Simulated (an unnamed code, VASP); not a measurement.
# MgS: VASP beside the unnamed code, part 2 of 2

Aim: how closely do two programs agree when they are given the same cell, functional and k mesh? The cell is taken from a series of runs on this material, whose earlier steps may have relaxed, scaled, displaced or heated it; both programs get it as it stands.

VASP 6.6.1 and the unnamed code.

So far: The structure; VASP: zone-centre phonons, PBE.

**3. The unnamed code: zone-centre phonons, PBE**

Level of this step: the unnamed code beside VASP: Kohn-Sham DFT, plane waves, PBE (unnamed code).

The unnamed code runs on its default PAW (the set named soft_2) files.

The same cell, functional and mesh now go to the unnamed code, which takes its cutoff from its data sets.

The input, input.yaml:

```yaml
crystal:
  lattice:
    - [2.5374112616, 2.5374112616, 0.0]
    - [-2.5374112616, 2.5374112616, 0.0]
    - [0.0, 0.0, 28.9999792]
  atoms:
    - { symbol: Mg, position: [0.0, 0.0, 0.2302859208] }
    - { symbol: Mg, position: [0.5, 0.5, 0.3076454995] }
    - { symbol: S, position: [0.5, 0.5, 0.2191985176] }
    - { symbol: S, position: [0.0, 0.0, 0.3187329027] }
  periodic: [true, true, false]
kpoints:
  mp_grid: { grid: [8, 8, 1] }
hamiltonian:
  xc: pbe
scf:
  occupations: { method: fixed }
output:
  eigenvalues: true
phonons:
  method: dfpt
  qmesh: [4, 4, 1]
  temperatures: { t_max: 1000, t_step: 50 }
  qpath:
    path: [[0.0, 0.0, 0.0], [0.0, 0.5, 0.0], [0.5, 0.5, 0.0], [0.0, 0.0, 0.0]]
    npoints: 10
  isolated: true
  non_analytic_term:
    high_frequency_dielectric_tensor: [[1.8728, 0.0, 0.0], [0.0, 1.8728, 0.0], [0.0, 0.0, 1.1665]]
    born_effective_charges:
      - { species: Mg, tensor: [[2.4293, 0.0, 0.0], [0.0, 2.4293, 0.0], [0.0, 0.0, 0.3529]] }
      - { species: Mg, tensor: [[2.4293, 0.0, 0.0], [0.0, 2.4293, 0.0], [0.0, 0.0, 0.3529]] }
      - { species: S, tensor: [[-2.4293, 0.0, 0.0], [0.0, -2.4293, 0.0], [0.0, 0.0, -0.3529]] }
      - { species: S, tensor: [[-2.4293, 0.0, 0.0], [0.0, -2.4293, 0.0], [0.0, 0.0, -0.3529]] }
    source: "zone-centre run at this cell"
```

On the command line:

```bash
$ dft run input.yaml --threads 8 --pin off --max-ram 14336MiB --backend cpu --events-out ev --progress --plain --runs-dir out
```

Numbers of over 12 decimals in the logs are rounded to 6 here.

The log of the run:

```text
Warning: phonons: the dynamical matrix that this run interpolates holds no multipole term above the dipole-dipole one, and a site of this crystal is no centre of inversion, so its interpolated transverse optical and acoustic branches and sound speeds can stay off near Gamma, and the density of states and the thermodynamics with them. What a run solves at a wave vector of phonons.qpoints, Gamma apart, where the deck admits one, is free of this, and under fd what a larger phonons.supercell samples
Warning: crystal.symmetry: narrowed to the stabiliser of the run's FFT grids — unitary ops 16 → 8. A phonons.method: dfpt run fills in the rows of the dynamical matrix that it does not solve by its symmetry operations, which is exact only for operations that map its FFT grids onto themselves: filled in by any other, the frequencies could depend on the order in which like atoms are typed, or, by more than the grids' own error, on where the crystal sits among the grids' points. Excluded: 8 operations. The run can therefore solve more perturbations, solve them on more k-points, or both, and cost more. [rest of the remark cut]
Engine: dft, aarch64-unknown-linux-gnu
Pseudopotentials: kind: paw
Pseudopotential: Mg, paw, valence charge 10, recommended cutoff 420 eV (normal), Mg.paw
Pseudopotential: S, paw, valence charge 6, recommended cutoff 420 eV (normal), S.paw
Functional definition: PBE
  parameter kappa = 0.804
  parameter beta = 0.066725
  exchange = pbe_x(kappa = kappa, mu = beta*pi^2/3)
  correlation = pbe_c(beta = beta)
Crystal: 4 atoms, lattice volume = 373.430 Å³
Basis set: ecut = 420 eV, 7245 PW (Γ), exchange–correlation on 48×48×400 points (8 copies of the dense FFT grid, shifted against one another)
Bands: 20, of which v1, the nominal top of the filled ones, is band 16 counted from 1 (15 counted from 0)
Symmetry: 16 space group operations
k-points: 15 of 64 (irreducible under 8 space group operations)
Non-local potential: Mg, projectors of the file, l = 0: 3, l = 1: 2, l = 2: 1
Non-local potential: S, projectors of the file, l = 0: 2, l = 1: 2, l = 2: 2
PAW form: soft (Blöchl's): semilocal exchange-correlation on the pseudo side does not see the compensation charge
PAW one-centre angular grid: Mg, 110 points (default); XC on 64 Gauss nodes
PAW one-centre angular grid: S, 110 points (default); XC on 64 Gauss nodes
Initial density: superposition of atomic densities (neutral atoms: chi_scale 0, normalization atom), corrected by the library's trained network
Initial wavefunctions: pseudopotential atomic-orbital guess
Functional: x = pbe(κ = 0.804, μ = 0.219515), c = pbe(β = 0.066725)
SCF iter   1: F=—  HF=-5656.974876 eV  |F-HF|=—  |Δ(HF+E_count)|=         —  Δρ=6.05e-4  dr2=9.57e-4  ethr=1.77e-3  ⟨swp⟩=7.9  Hψ=1654  notcnv=0  defer=30
preconditioner: auto → Resta (q_TF=auto, 1.812 Å⁻¹)  ε∞=1.6  [insulator: Δε(μ)=3.373 eV  Ē_g=9.545 eV  n_scr=36 (ndim 8)  ℏωp=7.7 eV  f_vac=0.761  ε∞_Penn≈1.6  vacuum switching on, ρ_ref=6.6e-3 e/Å³]
SCF iter   2: F=—  HF=-5656.976094 eV  |F-HF|=—  |Δ(HF+E_count)|=   1.22e-3  Δρ=2.60e-4  dr2=1.99e-4  ethr=2.99e-6  ⟨swp⟩=4.7  Hψ=969  notcnv=0  defer=30
SCF iter   3: F=—  HF=-5656.976614 eV  |F-HF|=—  |Δ(HF+E_count)|=   5.20e-4  Δρ=8.71e-5  dr2=3.27e-5  ethr=6.21e-7  ⟨swp⟩=3.1  Hψ=532  notcnv=0  defer=30
SCF iter   4: F=—  HF=-5656.976679 eV  |F-HF|=—  |Δ(HF+E_count)|=   6.49e-5  Δρ=2.49e-5  dr2=2.20e-6  ethr=1.02e-7  ⟨swp⟩=2.5  Hψ=465  notcnv=0  defer=30
SCF iter   5: F=—  HF=-5656.976663 eV  |F-HF|=—  |Δ(HF+E_count)|=   1.60e-5  Δρ=9.31e-6  dr2=3.64e-7  ethr=6.87e-9  ⟨swp⟩=3.3  Hψ=572  notcnv=0  defer=30
SCF iter   6: F=—  HF=-5656.976663 eV  |F-HF|=—  |Δ(HF+E_count)|=   3.26e-7  Δρ=2.08e-6  dr2=3.68e-8  ethr=1.14e-9  ⟨swp⟩=2.9  Hψ=520  notcnv=0  defer=30
SCF iter   7: F=—  HF=-5656.976663 eV  |F-HF|=—  |Δ(HF+E_count)|=   4.70e-8  Δρ=6.73e-7  dr2=2.94e-9  ethr=1.15e-10  ⟨swp⟩=2.9  Hψ=498  notcnv=0  defer=30
SCF iter   8: F=—  HF=-5656.976663 eV  |F-HF|=—  |Δ(HF+E_count)|=   8.96e-9  Δρ=1.64e-7  dr2=1.40e-10  ethr=9.17e-12  ⟨swp⟩=2.8  Hψ=528  notcnv=0  defer=30
SCF iter   9: F=-5656.976663 eV  HF=-5656.976663 eV  |F-HF|=1.55e-11  |Δ(HF+E_count)|=  2.43e-10  Δρ=6.18e-8  dr2=6.47e-12  ethr=1.00e-12  ⟨swp⟩=20.4  Hψ=3158  notcnv=0
SCF 1 converged in 9 iterations: F = -5656.976663 eV  dr2 = 6.47e-12
  greatest PAW one-centre occupation: 1.000 electrons in one spin orbital (limit 2), on the Mg atom at site 1 (counted from 0), in its partial waves of l = 0
NSCF: frozen V_eff on 15 k-points
NSCF: frozen V_eff on 21 k-points
DFPT response loops at q = (0, 0, 0) (fractional): preconditioner auto → none (the input reference at scf.mixing.eps_inf says where Resta's filter doesn't serve); β = 0.50; Broyden in place of MSR1
NSCF: frozen V_eff on 128 k-points
DFPT response loops at q = (0, 0.25, 0) (fractional): mixed as the last ones told, above
NSCF: frozen V_eff on 68 k-points
DFPT response loops at q = (0, -0.5, 0) (fractional): mixed as the last ones told, above
NSCF: frozen V_eff on 72 k-points
DFPT response loops at q = (0.25, 0.25, 0) (fractional): mixed as the last ones told, above
NSCF: frozen V_eff on 128 k-points
DFPT response loops at q = (0.25, -0.5, 0) (fractional): mixed as the last ones told, above
NSCF: frozen V_eff on 42 k-points
DFPT response loops at q = (-0.5, -0.5, 0) (fractional): mixed as the last ones told, above
SCF converged after 9 iterations
Free energy (F): -5656.976663 eV
Harris-Foulkes:  -5656.976663 eV  (|F-HF|=1.55e-11)
Internal energy: -5656.976663 eV  (E = F + TS)
E sigma→0 (E₀):  -5656.976663 eV
Fermi energy:    -5.798639 eV
--- Per-component energies (eV) ---
  E_band       = -1044.476196
  E_kinetic    = 368.571957
  E_local      = -44459.302308  (includes V_loc(G=0)·N_el)
  E_nonlocal   = 247.004653
  E_hartree    = 21559.400764
  E_xc         = -254.402768
  E_vxc        = -252.526051  (∫ρ·V_xc dr)
  E_paw        = -1786.009963  (= ΣΔE_a)
  E_vpaw       = -67.026076  (= ΣTr[D̂ρ^β])
  E_aug_tail   = -0.000000  (compensation charges beyond the density's cutoff)
  E_ewald      = 18667.761001
  E_smearing   = -0.000000  (= −TS)
  E_closure    = -0.000000  (closes the sum)
  Σ components = -5656.976663   (vs F -5656.976663, Δ=0.00e0)
--- Band table (eV; the first three rows and the last of 15) ---
  k-point 0: bands = [... 12 lower, -6.5873, -6.5873, -5.9065, -5.9065, -2.2671, -1.5219 (-1.5219°), -0.5740, -0.5545]
  k-point 1: bands = [... 12 lower, -6.5800, -6.5197, -6.3310, -5.8777, -1.7571 (-1.7571°), -1.2306 (-1.2305°), -0.4594, 0.1011]
  k-point 2: bands = [... 12 lower, -7.4881, -6.3362, -6.2687, -5.8182, -1.1512 (-1.1512°), -0.9091 (-0.9091°), -0.0908, 0.5590]
  k-point 14: bands = [... 12 lower, -8.1339, -8.1339, -6.7398, -6.7398, -2.4248, -2.4248, -0.2980, -0.2980]
  ° read free of the cell's end (the report's vacuum.weakly_bound_levels)
--- Phonons (Γ-DFPT): 8 representative perturbations + reference (Σ response iterations 37) ---
  ASR residual: 2.412e-4 → 0.000e0 eV/Å²; symmetrization residual: 2.055e-6 eV/Å²
  The last average, over the group as it would stand without the narrowing to the FFT grids, took up to 3.030e-5 eV/Å² of the zone centre's force constants
  ASR residual per site (eV/Å²): 2.40e-4 2.41e-4 1.95e-4 1.95e-4
  Γ frequencies (cm⁻¹): 0.00 0.00 0.00 133.02 133.02 205.64 238.23 266.64 266.64 278.74 278.74 333.25
--- Phonons (arbitrary-q DFPT): 6 irreducible q on the 4×4×1 mesh ---
  q = [0.0000, 0.0000, 0.0000] (star 1, of the zone-centre solve; hermiticity 7.09e-7, symmetrization 6.06e-13, taken by the last average 5.23e-6): -0.00 -0.00 0.00 133.02 133.02 205.64 238.23 266.64 266.64 278.74 278.74 333.25
  q = [0.0000, 0.2500, 0.0000] (star 4, 8 solved perturbations in 416 linear systems a pass and spin channel, the states on 64 of 64 k-point pairs; hermiticity 5.35e-7, symmetrization 8.02e-9, taken by the last average 4.63e-6): 65.05 94.30 158.15 166.94 193.75 202.10 238.24 248.27 252.19 263.32 355.57 394.05
  q = [0.0000, -0.5000, 0.0000] (star 2, 8 solved perturbations in 236 linear systems a pass and spin channel, the states on 34 of 64 k-point pairs; hermiticity 3.82e-7, symmetrization 2.00e-8, taken by the last average 4.17e-6): 142.86 142.86 165.81 165.81 212.91 212.91 219.00 219.00 292.20 292.20 364.36 364.36
  q = [0.2500, 0.2500, 0.0000] (star 4, 12 solved perturbations on 36 of 64 k-point pairs; hermiticity 4.28e-7, symmetrization 1.02e-8, taken by the last average 3.65e-6): 80.34 122.54 172.01 183.66 207.22 211.33 245.98 251.51 284.61 300.42 309.80 329.28
  q = [0.2500, -0.5000, 0.0000] (star 4, 8 solved perturbations in 416 linear systems a pass and spin channel, the states on 64 of 64 k-point pairs; hermiticity 3.43e-7, symmetrization 1.05e-8, taken by the last average 3.72e-6): 128.03 128.03 173.99 173.99 209.63 209.63 249.88 249.88 296.94 296.94 309.28 309.28
  q = [-0.5000, -0.5000, 0.0000] (star 1, 8 solved perturbations in 144 linear systems a pass and spin channel, the states on 21 of 64 k-point pairs; hermiticity 3.72e-7, symmetrization 2.36e-8, taken by the last average 3.56e-6): 118.43 118.43 139.98 139.98 198.20 198.20 232.28 232.28 301.77 301.77 319.85 319.85
  sum rule: each row above includes the acoustic sum rule's correction from the zone centre's row sums; it moved no ω² by more than (1.64 cm⁻¹)²
  mesh force constants: q→R imaginary residual 1.99e-18; ASR residual 2.412e-4 → 0.000e0 eV/Å²; symmetrization residual 1.776e-15 eV/Å²
  interpolated dispersion: 31 rows × 12 modes
  density of states and harmonic sums: on the 20×20×1 q-mesh, interpolated from the force constants of a 4×4×1 supercell (with the dipole–dipole term of supplied tensors)
  largest difference from the sums on the solved wave vectors: F 4.85e-2 eV, S 6.41e-5 and C_V 1.55e-5 eV/K
  zero-point energy: 0.165812 eV/cell   skipped modes (ω ≤ 0): 3   left out of the sums: 6.25e-4 of the cell's modes: C_V's classical limit lies that fraction below 3 k_B per atom; for a crystal, a wire or a layer, F and S can be off by more, and a phonons.interpolated_qmesh denser along its periods is the remedy for the sampling
```

Elapsed: 3.6 min, on 8 threads of Arm Neoverse V1, shared host; peak memory 1.7 GiB.

In the SCF lines HF is the Harris–Foulkes energy and dr2 the Hartree energy of the density residual, in eV; the loop may stop once dr2 is under the threshold and the program's other checks hold. Hψ counts applications of the Hamiltonian.

**4. Differences**

Known differences besides the potentials themselves: fixed occupations in the unnamed code, narrow Gaussian smearing in VASP; the unnamed code cuts the interaction across the vacuum, VASP repeats the sheet without a dipole correction; VASP's run holds the zone centre alone; the data sets hold 32 valence electrons in the unnamed code (on its default PAW (the set named soft_2) files) and 16 in VASP; the cutoff is 420 eV in the unnamed code and 600 eV in VASP. Total energies have different zeros and are not compared.

Both answers:

```csv
quantity,unnamed code,VASP,difference
optical mode 1 to 2 (cm⁻¹),133.0,133.4,-0.30 %
optical mode 3 (cm⁻¹),205.6,205.6,+0.03 %
optical mode 4 (cm⁻¹),238.2,238.0,+0.09 %
optical mode 5 to 6 (cm⁻¹),266.6,266.6,+0.02 %
optical mode 7 to 8 (cm⁻¹),278.7,278.8,-0.03 %
optical mode 9 (cm⁻¹),333.2,329.4,+1.17 %
```

Modes are paired by rising frequency, not by their patterns, so a pair may set unlike modes beside each other; they are those without the splitting of longitudinal modes. Where the cell holds vacuum, a pressure given here is an average over it and none of the material.

**5. Summary of results**

```json
{"r.m.s. difference of the optical zone-centre modes, each program's sorted by frequency (zone-centre phonons, PBE)": "1.3 cm⁻¹", "difference in optical mode 9 (zone-centre phonons, PBE)": "+1.2 %"}
```

What this shows: The r.m.s. difference of the optical zone-centre modes, each program's sorted by frequency is 1.3 cm⁻¹ (zone-centre phonons, PBE). The data sets hold unlike numbers of valence electrons (32 in the unnamed code and 16 in VASP), so part of the differences may come from the potentials. Among the rows given in per cent, the largest difference of the zone-centre phonons, PBE pair is in optical mode 9, +1.2 %. Such differences can come from data sets, numerical settings and the points named under the comparisons, not from the functional's error against experiment.

[Lines on the potential files, build, host, timing and source positions are cut from VASP's logs without a mark.]

[Logs are printed without paths, hosts, clocks, repeated set-up lines and the standing remarks that a program may print on its own settings, such as how far it seeks lower states.]

[Hosts, paths, dates, database ids (printed as entryN), source tags and the programs' standing remarks are cut or masked in the printed files.]

[VASP runs that did not converge can be left out without a line of their own.]
